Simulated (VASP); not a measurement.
Given:

```
CELL_PARAMETERS angstrom
      3.31963     0.00000     0.00000
      0.00000     3.31963     0.00000
      0.00000     0.00000    31.68737
ATOMIC_POSITIONS crystal
  Ta 0.50000 0.00000 0.26429
  Ta 0.00000 0.50000 0.31667
  Ta 0.50000 0.00000 0.36905
  Ta 0.00000 0.50000 0.42143
  Ta 0.50000 0.00000 0.47381
  Ta 0.00000 0.50000 0.52619
  Ta 0.50000 0.00000 0.57857
  Ta 0.00000 0.50000 0.63095
  Ta 0.50000 0.00000 0.68333
  Ta 0.00000 0.50000 0.73571
```

These are PBE GGA, VASP's PBE PAW potentials (set 64) (plane waves; VASP) values and carry that method's errors. Numerical set-up: PREC = Normal, EDIFF = 1E-5, 400 eV cut-off, 8×8×1 Γ-centred mesh, first-order Methfessel-Paxton smearing of 0.10 eV, potentials Ta_pv.

The ions are relaxed. What does this cell relax into?

```
CELL_PARAMETERS angstrom
      3.31963     0.00000     0.00000
      0.00000     3.31963     0.00000
      0.00000     0.00000    31.68737
ATOMIC_POSITIONS crystal
  Ta 0.50000 0.00000 0.27080
  Ta 0.00000 0.50000 0.31614
  Ta 0.50000 0.00000 0.36827
  Ta 0.00000 0.50000 0.42197
  Ta 0.50000 0.00000 0.47366
  Ta 0.00000 0.50000 0.52634
  Ta 0.50000 0.00000 0.57803
  Ta 0.00000 0.50000 0.63173
  Ta 0.50000 0.00000 0.68386
  Ta 0.00000 0.50000 0.72920
```

How much energy does the relaxation gain?

The energy (σ→0) changes by -34.1 meV/atom, in 14 ionic steps.

The cell is a thin slab with vacuum, built from Ta (bcc): (100) face.
